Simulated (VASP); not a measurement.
Level of theory: LDA (Ceperley-Alder, Perdew-Zunger), VASP's LDA PAW potentials (set 64) (plane waves; VASP 6.6.1).

VASP ran on this input.

POSCAR:
```
ZnSiP2
1
   -2.6563542243     2.6563542243     5.1869081227
    2.6563542243    -2.6563542243     5.1869081227
    2.6563542243     2.6563542243    -5.1869081227
Zn Si P
2 2 4
Direct
  1.0000000000   0.0000000000   1.0000000000
  0.7500000000   0.2500000000   0.5000000000
  0.5000000000   0.5000000000   1.0000000000
  0.2500000000   0.7500000000   0.5000000000
  0.8750000000   0.8615936121   0.4865936121
  0.1384063879   0.6250000000   0.0134063879
  0.3750000000   0.3884063879   0.5134063879
  0.6115936121   0.1250000000   0.9865936121
```

KPOINTS:
```
Automatic mesh
0
Gamma
6 6 6
0 0 0
```

INCAR:
```
SYSTEM = ZnSiP2
PREC = Accurate
ENCUT = 500
EDIFF = 1E-6
NELM = 100
ALGO = Normal
LREAL = .FALSE.
LASPH = .TRUE.
ISMEAR = 0
SIGMA = 0.05
LMAXMIX = 4
LWAVE = .FALSE.
LCHARG = .FALSE.
IBRION = 2
ISIF = 3
NSW = 40
EDIFFG = -0.02
```

POTCAR, in this order: Zn Si P (LDA.64 set). Program: vasp_std.

The run wrote:

File OSZICAR:
```
       N       E                     dE             d eps       ncg     rms          rms(c)
DAV:   1     0.323758830415E+03    0.32376E+03   -0.22661E+04  1860   0.170E+03
DAV:   2    -0.688737449157E+01   -0.33065E+03   -0.32223E+03  1925   0.366E+02
DAV:   3    -0.428489017636E+02   -0.35962E+02   -0.35157E+02  2226   0.119E+02
DAV:   4    -0.439849821882E+02   -0.11361E+01   -0.11318E+01  2239   0.213E+01
DAV:   5    -0.440111711864E+02   -0.26189E-01   -0.26179E-01  2339   0.330E+00    0.128E+01
DAV:   6    -0.425265040318E+02    0.14847E+01   -0.44105E+00  2550   0.582E+01    0.865E+00
DAV:   7    -0.424262849543E+02    0.10022E+00   -0.33760E+00  2091   0.124E+01    0.391E+00
DAV:   8    -0.423974977329E+02    0.28787E-01   -0.88674E-02  2619   0.199E+00    0.151E+00
DAV:   9    -0.423893524785E+02    0.81453E-02   -0.34487E-02  2618   0.245E+00    0.204E-01
DAV:  10    -0.423889484583E+02    0.40402E-03   -0.31724E-03  2926   0.859E-01    0.158E-01
DAV:  11    -0.423889567669E+02   -0.83086E-05   -0.58291E-04  2245   0.130E-01    0.654E-02
DAV:  12    -0.423889586353E+02   -0.18685E-05   -0.31344E-05  2521   0.450E-02    0.309E-02
DAV:  13    -0.423889611245E+02   -0.24892E-05   -0.51513E-05  2982   0.834E-02    0.134E-02
DAV:  14    -0.423889577591E+02    0.33654E-05   -0.17428E-05  2727   0.571E-02    0.805E-03
DAV:  15    -0.423889577045E+02    0.54522E-07   -0.12664E-06  1456   0.657E-03
   1 F= -.42388958E+02 E0= -.42388958E+02  d E =-.423890E+02
```

OUTCAR:
```
------------------------ aborting loop because EDIFF is reached ----------------------------------------
  FORCE on cell =-STRESS in cart. coord.  units (eV):
  Direction    XX          YY          ZZ          XY          YZ          ZX
  --------------------------------------------------------------------------------------
  Total       -0.0758366     -0.0758366      0.0339427      0.0000000     -0.0000000      0.0000000
  in kB       -0.8299437     -0.8299437      0.3714637      0.0000000     -0.0000000      0.0000000
  external PRESSURE =      -0.4294746 kB  Pullay stress =       0.0000000 kB
  volume of cell :      146.40
      direct lattice vectors                 reciprocal lattice vectors
    -2.656354224  2.656354224  5.186908123     0.000000000  0.188227909  0.096396541
     2.656354224 -2.656354224  5.186908123     0.188227909  0.000000000  0.096396541
     2.656354224  2.656354224 -5.186908123     0.188227909  0.188227909  0.000000000
 POSITION                                       TOTAL-FORCE (eV/Angst)
 -----------------------------------------------------------------------------------
      0.00000      0.00000      0.00000        -0.000000      0.000000      0.000000
     -0.00000      2.65635      2.59345        -0.000000      0.000000     -0.000000
      0.00000      0.00000      5.18691        -0.000000      0.000000      0.000000
      2.65635     -0.00000      2.59345        -0.000000      0.000000      0.000000
      1.25695      1.32818      6.48364        -0.001410      0.000000      0.000000
      1.32818     -1.25695      3.89018        -0.000000      0.001410     -0.000000
      1.39940      1.32818      1.29673         0.001410      0.000000     -0.000000
      1.32818      3.91331     -1.29673        -0.000000     -0.001410      0.000000
 -----------------------------------------------------------------------------------
    total drift:                               -0.000003     -0.000003     -0.000003
  FREE ENERGIE OF THE ION-ELECTRON SYSTEM (eV)
  ---------------------------------------------------
  free  energy   TOTEN  =       -42.3889577045 eV

  energy  without entropy=      -42.3889577045  energy(sigma->0) =      -42.38895770

 reached required accuracy - stopping structural energy minimisation
```
(Selected blocks of OUTCAR.)

The compound is ZnSiP2 in the chalcopyrite structure. It was relaxed first.
